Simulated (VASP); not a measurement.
All values below come from LDA (Ceperley-Alder, Perdew-Zunger), VASP's LDA PAW potentials (set 64) (plane waves; VASP 6.6.1).

VASP ran on this input.

### KPOINTS
```
Automatic mesh
0
Gamma
6 6 6
0 0 0
```

POSCAR:
```
ZnGeP2
1
   -2.5071728046     2.5071728046     4.9499805781
    2.5071728046    -2.5071728046     4.9499805781
    2.5071728046     2.5071728046    -4.9499805781
Zn Ge P
2 2 4
Direct
  0.0000000000   1.0000000000   0.0000000000
  0.7500000000   0.2500000000   0.5000000000
  0.5000000000   0.5000000000   1.0000000000
  0.2500000000   0.7500000000   0.5000000000
  0.8750000000   0.8784555765   0.5034555765
  0.1215444235   0.6250000000   0.9965444235
  0.3750000000   0.3715444235   0.4965444235
  0.6284555765   0.1250000000   0.0034555765
```

### INCAR
```
! general
SYSTEM   =  ZnGeP2
PREC     =  Accurate
ENCUT    =  500
LREAL    =  .FALSE.
LASPH    =  .TRUE.

! electronic loop
EDIFF    =  1E-6
NELM     =  100
ALGO     =  Normal
LMAXMIX  =  4

! smearing
ISMEAR   =  0
SIGMA    =  0.05

! ions
IBRION   =  2
NSW      =  40
ISIF     =  3
EDIFFG   =  -0.02
PSTRESS  =  300

! output
LWAVE    =  .FALSE.
LCHARG   =  .FALSE.
```

POTCAR, in this order: Zn Ge_d P (LDA.64 set). Program: vasp_std.

The resulting files:

OUTCAR:
```
 ion  position               nearest neighbor table
   1  0.000  0.000  0.000-   5 2.15   6 2.15   7 2.15   8 2.15
   2  0.750  0.250  0.500-   5 2.15   6 2.15   7 2.15   8 2.15
   3  0.500  0.500  0.000-   5 2.17   6 2.17   8 2.17   7 2.17
   4  0.250  0.750  0.500-   8 2.17   5 2.17   7 2.17   6 2.17
   5  0.875  0.878  0.503-   1 2.15   2 2.15   4 2.17   3 2.17
   6  0.122  0.625  0.997-   1 2.15   2 2.15   4 2.17   3 2.17
   7  0.375  0.372  0.497-   1 2.15   2 2.15   3 2.17   4 2.17
   8  0.628  0.125  0.003-   1 2.15   2 2.15   3 2.17   4 2.17
  LATTYP: Found a body centered tetragonal cell.
 ALAT       =     5.0143456092
 C/A-ratio  =     1.9743276447
 Subroutine PRICEL returns:
 Original cell was already a primitive cell.
 Subroutine GETGRP returns: Found  8 space group operations
The static configuration has the point symmetry S_4 .
 The point group associated with its full space group is D_2d.
The dynamic configuration has the point symmetry S_4 .
 Subroutine INISYM returns: Found  8 space group operations
 Subroutine IBZKPT returns following result:
 Found     30 irreducible k-points:

 Following reciprocal coordinates:
            Coordinates               Weight
  0.000000  0.000000  0.000000      1.000000
...
```

### OSZICAR
```
       N       E                     dE             d eps       ncg     rms          rms(c)
DAV:   1     0.705669136834E+03    0.70567E+03   -0.33002E+04  3030   0.331E+03
DAV:   2     0.923585010268E+02   -0.61331E+03   -0.59668E+03  2580   0.829E+02
DAV:   3    -0.317152818636E+02   -0.12407E+03   -0.12114E+03  2827   0.218E+02
DAV:   4    -0.396832662632E+02   -0.79680E+01   -0.79278E+01  3106   0.615E+01
DAV:   5    -0.398736270110E+02   -0.19036E+00   -0.19015E+00  3125   0.102E+01    0.167E+01
DAV:   6    -0.379253142491E+02    0.19483E+01   -0.57566E+00  3329   0.548E+01    0.113E+01
DAV:   7    -0.377323453007E+02    0.19297E+00   -0.42187E+00  3236   0.155E+01    0.526E+00
DAV:   8    -0.377024223547E+02    0.29923E-01   -0.21573E-01  3112   0.346E+00    0.194E+00
DAV:   9    -0.376878110120E+02    0.14611E-01   -0.45614E-02  3417   0.132E+00    0.241E-01
DAV:  10    -0.376875123382E+02    0.29867E-03   -0.44498E-03  3090   0.547E-01    0.176E-01
DAV:  11    -0.376874887261E+02    0.23612E-04   -0.34472E-04  3351   0.185E-01    0.943E-02
DAV:  12    -0.376874817526E+02    0.69735E-05   -0.12122E-04  3322   0.140E-01    0.185E-02
DAV:  13    -0.376874803508E+02    0.14019E-05   -0.26849E-05  2898   0.746E-02    0.910E-03
DAV:  14    -0.376874802340E+02    0.11675E-06   -0.58241E-06  2668   0.178E-02
   1 F= -.14382824E+02 E0= -.14382824E+02  d E =-.143828E+02
```

OUTCAR:
```
------------------------ aborting loop because EDIFF is reached ----------------------------------------
  FORCE on cell =-STRESS in cart. coord.  units (eV):
  Direction    XX          YY          ZZ          XY          YZ          ZX
  --------------------------------------------------------------------------------------
  Total       23.3348433     23.3348433     23.3488562      0.0000000     -0.0000000      0.0000000
  in kB      300.3886014    300.3886014    300.5689886      0.0000000     -0.0000000      0.0000000
  external PRESSURE =       0.4487305 kB  Pullay stress =     300.0000000 kB
  volume of cell :      124.46
      direct lattice vectors                 reciprocal lattice vectors
    -2.507172805  2.507172805  4.949980578     0.000000000  0.199427817  0.101010497
     2.507172805 -2.507172805  4.949980578     0.199427817  0.000000000  0.101010497
     2.507172805  2.507172805 -4.949980578     0.199427817  0.199427817  0.000000000
  FREE ENERGIE OF THE ION-ELECTRON SYSTEM (eV)
  ---------------------------------------------------
  free  energy   TOTEN  =       -37.6874802340 eV

  energy  without entropy=      -37.6874802340  energy(sigma->0) =      -37.68748023
  enthalpy is  TOTEN    =       -14.3828243111 eV   P V=       23.3046559229

 reached required accuracy - stopping structural energy minimisation
```
(Selected blocks of OUTCAR.)

OUTCAR:
```
 val. band max:        7.1107135051   @ k =   0.0000   0.0000   0.0000

 cond. band min:       7.7486143256   @ k =   0.0000   0.0000   0.0000


 Fermi energy:         7.3166700695

 k-point     1 :       0.0000    0.0000    0.0000
  band No.  band energies     occupation
      1     -18.3330      2.00000
      2     -18.3327      2.00000
      3     -18.3327      2.00000
      4     -18.3179      2.00000
      5     -18.3071      2.00000
      6     -18.3071      2.00000
      7     -18.2672      2.00000
      8     -18.2610      2.00000
      9     -18.2588      2.00000
     10     -18.2516      2.00000
     11      -8.2937      2.00000
     12      -4.2887      2.00000
     13      -4.2851      2.00000
     14      -4.2851      2.00000
     15      -3.5552      2.00000
     16      -1.4005      2.00000
     17      -1.3492      2.00000
     18      -1.3389      2.00000
     19      -1.3389      2.00000
     20      -1.3195      2.00000
     21      -1.1461      2.00000
     22      -1.0519      2.00000
     23      -0.8565      2.00000
     24      -0.7980      2.00000
     25      -0.7274      2.00000
     26      -0.7274      2.00000
     27       0.5396      2.00000
     28       1.4535      2.00000
     29       1.4535      2.00000
     30       1.8885      2.00000
     31       2.1907      2.00000
     32       3.4022      2.00000
     33       3.4022      2.00000
     34       7.0474      2.00000
     35       7.0474      2.00000
     36       7.1107      2.00000
     37       7.7486      0.00000
     38       8.1607      0.00000
     39      10.0574      0.00000
     40      10.1075      0.00000
     41      10.1075      0.00000
     42      10.2141      0.00000
     43      11.7776      0.00000

 k-point     2 :       0.1667    0.0000    0.0000
  band No.  band energies     occupation
      1     -18.3344      2.00000
      2     -18.3319      2.00000
      3     -18.3315      2.00000
      4     -18.3184      2.00000
      5     -18.3088      2.00000
...
```

The compound is ZnGeP2 in the chalcopyrite structure. It was relaxed first under an external pressure of 30 GPa.
